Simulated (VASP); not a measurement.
Level of theory: PBE GGA with D3 dispersion (Becke-Johnson damping), VASP's PBE PAW potentials (set 64) (plane waves; VASP).

Input for VASP

**KPOINTS**
```
Automatic mesh
0
Gamma
6 6 1
0 0 0
```

INCAR:
```
ALGO  =  Normal
DIPOL  =  0.5 0.5 0.5
EDIFF  =  1E-5
EDIFFG  =  -0.03
ENCUT  =  450
GGA  =  PE
IBRION  =  2
IDIPOL  =  3
ISIF  =  2
ISMEAR  =  1
IVDW  =  12
LASPH  =  T
LCHARG  =  F
LDIPOL  =  T
LREAL  =  Auto
LWAVE  =  T
NELM  =  100
NELMIN  =  4
NSW  =  70
PREC  =  Normal
SIGMA  =  0.1
SYMPREC  =  1E-4
SYSTEM  =  Al slab of BN/Al
```

**POSCAR**
```
Al slab of BN/Al
1
    5.0080000000     0.0000000000     0.0000000000
   -2.5040000000     4.3370560000     0.0000000000
    0.0000000000     0.0000000000    22.0148060000
Al
12
Direct
  0.0000000000   0.0000000000   0.3406800000
  0.3333330000   0.0000000000   0.4468930000
  0.3333330000   0.3333330000   0.5531070000
  0.0000000000   0.0000000000   0.6593200000
  0.3333330000   0.6666670000   0.3406800000
  0.6666670000   0.6666670000   0.4468930000
  0.6666670000   0.0000000000   0.5531070000
  0.3333330000   0.6666670000   0.6593200000
  0.6666670000   0.3333330000   0.3406800000
  0.0000000000   0.3333330000   0.4468930000
  0.0000000000   0.6666670000   0.5531070000
  0.6666670000   0.3333330000   0.6593200000
```

POTCAR, in this order: Al (PBE.64 set). Program: vasp_std.

The resulting files:

File OSZICAR:
```
       N       E                     dE             d eps       ncg     rms          rms(c)
DAV:   1     0.107980029027E+03    0.10798E+03   -0.10384E+04   350   0.924E+02
DAV:   2    -0.361833711111E+02   -0.14416E+03   -0.13879E+03   448   0.154E+02
DAV:   3    -0.438661018710E+02   -0.76827E+01   -0.74506E+01   450   0.355E+01
DAV:   4    -0.442241418638E+02   -0.35804E+00   -0.35726E+00   578   0.903E+00
DAV:   5    -0.442320541096E+02   -0.79122E-02   -0.79074E-02   546   0.134E+00    0.491E+00
DAV:   6    -0.427942081671E+02    0.14378E+01   -0.89375E+00   392   0.887E+00    0.284E+00
DAV:   7    -0.425669889601E+02    0.22722E+00   -0.97500E-01   407   0.434E+00    0.162E+00
DAV:   8    -0.424633885647E+02    0.10360E+00   -0.39314E-01   448   0.218E+00    0.468E-01
DAV:   9    -0.424559390585E+02    0.74495E-02   -0.49148E-02   457   0.932E-01    0.278E-01
DAV:  10    -0.424521050637E+02    0.38340E-02   -0.73611E-03   446   0.427E-01    0.116E-01
DAV:  11    -0.424511034566E+02    0.10016E-02   -0.35207E-03   464   0.229E-01    0.532E-02
DAV:  12    -0.424511969090E+02   -0.93452E-04   -0.31713E-03   386   0.169E-01    0.363E-02
DAV:  13    -0.424515859865E+02   -0.38908E-03   -0.36849E-04   485   0.843E-02    0.161E-02
DAV:  14    -0.424516732164E+02   -0.87230E-04   -0.71416E-05   408   0.338E-02    0.105E-02
DAV:  15    -0.424519202876E+02   -0.24707E-03   -0.84281E-05   333   0.266E-02    0.691E-03
DAV:  16    -0.424520072157E+02   -0.86928E-04   -0.48791E-05   331   0.136E-02    0.468E-03
DAV:  17    -0.424523122052E+02   -0.30499E-03   -0.39893E-05   308   0.132E-02    0.342E-03
DAV:  18    -0.424524349671E+02   -0.12276E-03   -0.36756E-05   323   0.929E-03    0.187E-03
DAV:  19    -0.424524389983E+02   -0.40312E-05   -0.89104E-07   235   0.318E-03
   1 F= -.45421748E+02 E0= -.45424647E+02  d E =-.454217E+02
       N       E                     dE             d eps       ncg     rms          rms(c)
DAV:   1    -0.424767380584E+02   -0.24303E-01   -0.21628E-01   407   0.232E+00    0.175E-01
DAV:   2    -0.424765714007E+02    0.16666E-03   -0.12889E-02   418   0.595E-01    0.668E-02
DAV:   3    -0.424766109008E+02   -0.39500E-04   -0.10834E-03   524   0.166E-01    0.564E-02
DAV:   4    -0.424766100551E+02    0.84570E-06   -0.69184E-05   445   0.391E-02
   2 F= -.45453903E+02 E0= -.45457076E+02  d E =-.321548E-01
       N       E                     dE             d eps       ncg     rms          rms(c)
DAV:   1    -0.424933569628E+02   -0.16746E-01   -0.19697E+00   399   0.698E+00    0.511E-01
DAV:   2    -0.424939874098E+02   -0.63045E-03   -0.10930E-01   428   0.175E+00    0.196E-01
DAV:   3    -0.424944268185E+02   -0.43941E-03   -0.88294E-03   509   0.477E-01    0.183E-01
DAV:   4    -0.424944412442E+02   -0.14426E-04   -0.50857E-04   567   0.104E-01    0.159E-01
DAV:   5    -0.424944327830E+02    0.84612E-05   -0.14471E-04   434   0.526E-02    0.299E-02
DAV:   6    -0.424944272918E+02    0.54912E-05   -0.85121E-05   387   0.365E-02
   3 F= -.45495915E+02 E0= -.45498693E+02  d E =-.741675E-01
       N       E                     dE             d eps       ncg     rms          rms(c)
DAV:   1    -0.425040769708E+02   -0.96442E-02   -0.43690E-01   350   0.310E+00    0.154E-01
DAV:   2    -0.425054184629E+02   -0.13415E-02   -0.19226E-02   462   0.704E-01    0.665E-02
DAV:   3    -0.425053853634E+02    0.33100E-04   -0.11445E-03   511   0.163E-01    0.565E-02
DAV:   4    -0.425053914116E+02   -0.60483E-05   -0.11447E-04   486   0.495E-02    0.271E-02
DAV:   5    -0.425053913563E+02    0.55364E-07   -0.70074E-05   331   0.369E-02
   4 F= -.45519970E+02 E0= -.45523569E+02  d E =-.240541E-01
       N       E                     dE             d eps       ncg     rms          rms(c)
DAV:   1    -0.424936384694E+02    0.11753E-01   -0.14657E+00   351   0.569E+00    0.296E-01
DAV:   2    -0.424962400035E+02   -0.26015E-02   -0.67449E-02   435   0.135E+00    0.145E-01
DAV:   3    -0.424963315757E+02   -0.91572E-04   -0.63269E-03   511   0.396E-01    0.939E-02
DAV:   4    -0.424963515110E+02   -0.19935E-04   -0.56928E-04   511   0.118E-01    0.728E-02
DAV:   5    -0.424963971621E+02   -0.45651E-04   -0.10858E-04   463   0.479E-02    0.110E-02
DAV:   6    -0.424964056031E+02   -0.84411E-05   -0.11599E-05   297   0.175E-02
   5 F= -.45535093E+02 E0= -.45536525E+02  d E =-.391772E-01
       N       E                     dE             d eps       ncg     rms          rms(c)
DAV:   1    -0.424977912535E+02   -0.13941E-02   -0.43544E-03   359   0.313E-01    0.189E-02
DAV:   2    -0.424977865799E+02    0.46736E-05   -0.24678E-04   397   0.789E-02    0.798E-03
DAV:   3    -0.424977866430E+02   -0.63109E-07   -0.28331E-05   336   0.289E-02    0.426E-03
DAV:   4    -0.424977900062E+02   -0.33631E-05   -0.51262E-06   178   0.127E-02
   6 F= -.45535160E+02 E0= -.45536806E+02  d E =-.392443E-01
       N       E                     dE             d eps       ncg     rms          rms(c)
DAV:   1    -0.424957614598E+02    0.20252E-02   -0.18705E-02   384   0.695E-01    0.638E-02
DAV:   2    -0.424956308496E+02    0.13061E-03   -0.23269E-03   384   0.226E-01    0.290E-02
DAV:   3    -0.424955938539E+02    0.36996E-04   -0.28861E-04   482   0.869E-02    0.137E-02
DAV:   4    -0.424955982869E+02   -0.44330E-05   -0.30727E-05   367   0.290E-02
   7 F= -.45535678E+02 E0= -.45536692E+02  d E =-.518278E-03
```

File OUTCAR:
```
------------------------ aborting loop because EDIFF is reached ----------------------------------------
 Edisp (eV)   -3.04008
  FORCE on cell =-STRESS in cart. coord.  units (eV):
  Direction    XX          YY          ZZ          XY          YZ          ZX
  --------------------------------------------------------------------------------------
  Total      -6.67401    -6.67401    -0.29414     0.00000     0.00000     0.00000
  in kB     -22.36264   -22.36265    -0.98558     0.00000     0.00000     0.00000
  external pressure =      -15.24 kB  Pullay stress =        0.00 kB
  volume of cell :      478.16
      direct lattice vectors                 reciprocal lattice vectors
     5.008000000  0.000000000  0.000000000     0.199680511  0.115285576  0.000000000
    -2.504000000  4.337056000  0.000000000     0.000000000  0.230571152  0.000000000
     0.000000000  0.000000000 22.014806000     0.000000000  0.000000000  0.045423975
 POSITION                                       TOTAL-FORCE (eV/Angst)
 -----------------------------------------------------------------------------------
      0.00000      0.00000      7.60687        -0.000000     -0.000000      0.005363
     -0.83467      4.33706      9.90187         0.000000     -0.000000      0.006971
      0.83467      1.44568     12.11293         0.000000     -0.000000     -0.006971
      0.00000      0.00000     14.40794        -0.000000     -0.000000     -0.005363
     -0.00000      2.89137      7.60687         0.000000     -0.000000      0.005363
      1.66933      2.89137      9.90187         0.000000     -0.000000      0.006971
      0.83467      4.33706     12.11293         0.000000     -0.000000     -0.006971
     -0.00000      2.89137     14.40794        -0.000000     -0.000000     -0.005363
      2.50400      1.44568      7.60687         0.000000      0.000000      0.005363
     -0.83467      1.44568      9.90187        -0.000000     -0.000000      0.006971
     -1.66933      2.89137     12.11293        -0.000000      0.000000     -0.006971
      2.50400      1.44568     14.40794        -0.000000     -0.000000     -0.005363
 -----------------------------------------------------------------------------------
    total drift:                               -0.000000     -0.000000      0.000000
  FREE ENERGIE OF THE ION-ELECTRON SYSTEM (eV)
  ---------------------------------------------------
  free  energy   TOTEN  =       -45.5356779423 eV

  energy  without entropy=      -45.5387206363  energy(sigma->0) =      -45.53669217

 reached required accuracy - stopping structural energy minimisation
```
(Selected blocks of OUTCAR.)

File CONTCAR:
```
Al slab of BN/Al
   1.00000000000000
     5.0080000000000000    0.0000000000000000    0.0000000000000000
    -2.5040000000000000    4.3370559999999996    0.0000000000000000
     0.0000000000000000    0.0000000000000000   22.0148060000000001
  Al
    12
Direct
     0.0000000000000000    0.0000000000000000    0.3455342778797543
     0.3333330000000032    1.0000000000000000    0.4497824655247266
     0.3333330000000032    0.3333330000000032    0.5502175344752733
     0.0000000000000000    0.0000000000000000    0.6544657221202458
     0.3333330000000032    0.6666669999999968    0.3455342778797543
     0.6666669999999968    0.6666669999999968    0.4497824655247266
     0.6666669999999968    1.0000000000000000    0.5502175344752733
     0.3333330000000032    0.6666669999999968    0.6544657221202458
     0.6666669999999968    0.3333330000000032    0.3455342778797543
     0.0000000000000000    0.3333330000000032    0.4497824655247266
     0.0000000000000000    0.6666669999999968    0.5502175344752733
     0.6666669999999968    0.3333330000000032    0.6544657221202458
```

OUTCAR:
```
 val. band max:        1.0544269968   @ k =   0.1667   0.0000   0.0000

 cond. band min:       1.1223876623   @ k =   0.3333   0.0000   0.0000


 Fermi energy:         1.0831920943

 k-point     1 :       0.0000    0.0000    0.0000
  band No.  band energies     occupation
      1      -9.8306      2.00000
      2      -8.6673      2.00000
      3      -7.0156      2.00000
      4      -4.6031      2.00000
      5      -2.2367      2.00000
      6      -2.2367      2.00000
      7      -2.2023      2.00000
      8      -2.1782      2.00000
      9      -2.1782      2.00000
     10      -2.1780      2.00000
     11      -2.1780      2.00000
     12      -1.1656      2.00000
     13      -1.1655      2.00000
     14      -1.1655      2.00000
     15      -1.1654      2.00000
     16      -1.0690      2.00000
     17      -1.0689      2.00000
     18       0.3206      2.00000
     19       0.3206      2.00000
     20       0.3207      2.00000
     21       0.3207      2.00000
     22       0.8518      2.00510
     23       1.2442     -0.04521
     24       1.2443     -0.04511
     25       2.8645     -0.00000

 k-point     2 :       0.1667    0.0000    0.0000
  band No.  band energies     occupation
      1      -9.6127      2.00000
      2      -8.4506      2.00000
      3      -6.8007      2.00000
      4      -4.4812      2.00000
      5      -4.3887      2.00000
      6      -3.3549      2.00000
      7      -3.2480      2.00000
      8      -3.2123      2.00000
      9      -2.1439      2.00000
     10      -2.1239      2.00000
     11      -1.9981      2.00000
     12      -1.7957      2.00000
     13      -0.7929      2.00000
     14      -0.7909      2.00000
     15      -0.7690      2.00000
     16      -0.1903      2.00000
     17       0.0945      2.00000
     18       0.3857      2.00000
     19       0.3977      2.00000
     20       0.9695      2.06822
     21       1.0544      1.46525
     22       1.2690     -0.02459
     23       1.8822     -0.00000
...
```

The cell is a thin slab with vacuum, built from Al (fcc) and stretched in plane to match hexagonal BN. Only the atoms were relaxed and the cell was held fixed, so the in-plane stress remains and this isn't a free Al slab at its own lattice constant.
